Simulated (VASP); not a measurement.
Method: PBE GGA, VASP's PBE PAW potentials (set 64) (plane waves; VASP 6.6.1).

VASP ran on this input.

### INCAR
```
ALGO = Normal
DIPOL = 0.5 0.5 0.5
EDIFF = 1E-6
ENCUT = 400
GGA = PE
IDIPOL = 3
ISMEAR = 0
LASPH = .TRUE.
LCHARG = .FALSE.
LDIPOL = .TRUE.
LORBIT = 11
LREAL = .FALSE.
LVHAR = .TRUE.
LWAVE = .FALSE.
NELM = 100
NELMIN = 4
PREC = Normal
SIGMA = 0.05
SYSTEM = KCl(100) slab
```

POSCAR:
```
KCl(100) slab
1
    4.5122265310     0.0000000000     0.0000000000
    0.0000000000     4.5122265310     0.0000000000
    0.0000000000     0.0000000000    27.9801137140
Cl K
4 4
Direct
  0.0000000000   0.5000000000   0.3283761575
  0.0000000000   0.5000000000   0.5573385826
  0.5000000000   0.0000000000   0.4426614174
  0.5000000000   0.0000000000   0.6716238425
  0.5000000000   0.0000000000   0.3298646156
  0.0000000000   0.5000000000   0.4427977331
  0.5000000000   0.0000000000   0.5572022669
  0.0000000000   0.5000000000   0.6701353844
```

File KPOINTS:
```
K-points
0
G
  5 5 1
0 0 0
```

POTCAR, in this order: Cl K_sv (PBE.64 set). Program: vasp_std. Read from the step before: WAVECAR.

What VASP printed:

### OSZICAR
```
       N       E                     dE             d eps       ncg     rms          rms(c)
DAV:   1    -0.269397620169E+02   -0.26940E+02   -0.64262E-05   510   0.649E-02    0.101E-02
DAV:   2    -0.269397610170E+02    0.99992E-06   -0.22998E-05   504   0.248E-02    0.605E-03
DAV:   3    -0.269397594651E+02    0.15519E-05   -0.22219E-06   408   0.873E-03    0.374E-03
DAV:   4    -0.269397580804E+02    0.13847E-05   -0.21021E-06   390   0.997E-03    0.137E-03
DAV:   5    -0.269397578439E+02    0.23652E-06   -0.83122E-07   300   0.511E-03
   1 F= -.26939758E+02 E0= -.26939758E+02  d E =-.100263E-12
```

### OUTCAR
```
------------------------ aborting loop because EDIFF is reached ----------------------------------------
  FORCE on cell =-STRESS in cart. coord.  units (eV):
  Direction    XX          YY          ZZ          XY          YZ          ZX
  --------------------------------------------------------------------------------------
  Total       -0.7636148     -0.7636148     -0.1484878      0.0000000      0.0000000      0.0000000
  in kB       -2.1476014     -2.1476014     -0.4176093      0.0000000      0.0000000      0.0000000
  external PRESSURE =      -1.5709374 kB  Pullay stress =       0.0000000 kB
  volume of cell :      569.68
      direct lattice vectors                 reciprocal lattice vectors
     4.512226531  0.000000000  0.000000000     0.221620079  0.000000000  0.000000000
     0.000000000  4.512226531  0.000000000     0.000000000  0.221620079  0.000000000
     0.000000000  0.000000000 27.980113714     0.000000000  0.000000000  0.035739669
 POSITION                                       TOTAL-FORCE (eV/Angst)
 -----------------------------------------------------------------------------------
      0.00000      2.25611      9.18800        -0.000000      0.000000      0.003905
      0.00000      2.25611     15.59440        -0.000000      0.000000     -0.018119
      2.25611      0.00000     12.38572        -0.000000     -0.000000      0.018119
      2.25611      0.00000     18.79211        -0.000000     -0.000000     -0.003905
      2.25611      0.00000      9.22965        -0.000000      0.000000      0.004241
      0.00000      2.25611     12.38953         0.000000      0.000000     -0.021227
      2.25611      0.00000     15.59058        -0.000000      0.000000      0.021227
      0.00000      2.25611     18.75046         0.000000      0.000000     -0.004241
 -----------------------------------------------------------------------------------
    total drift:                                0.000000      0.000000      0.000000
  FREE ENERGIE OF THE ION-ELECTRON SYSTEM (eV)
  ---------------------------------------------------
  free  energy   TOTEN  =       -26.9397578439 eV

  energy  without entropy=      -26.9397578439  energy(sigma->0) =      -26.93975784

 total charge

# of ion       s       p       d       tot
------------------------------------------
    1        1.588   3.553   0.000   5.141
    2        1.588   3.563   0.000   5.151
    3        1.588   3.563   0.000   5.151
    4        1.588   3.553   0.000   5.141
    5        1.955   5.576   0.021   7.551
    6        1.956   5.579   0.022   7.557
    7        1.956   5.579   0.022   7.557
    8        1.955   5.576   0.021   7.551
--------------------------------------------------
tot         14.173  36.540   0.086  50.799
```
(Selected blocks of OUTCAR.)

The cell is a thin slab with vacuum, built from KCl (rock salt): (100) face.
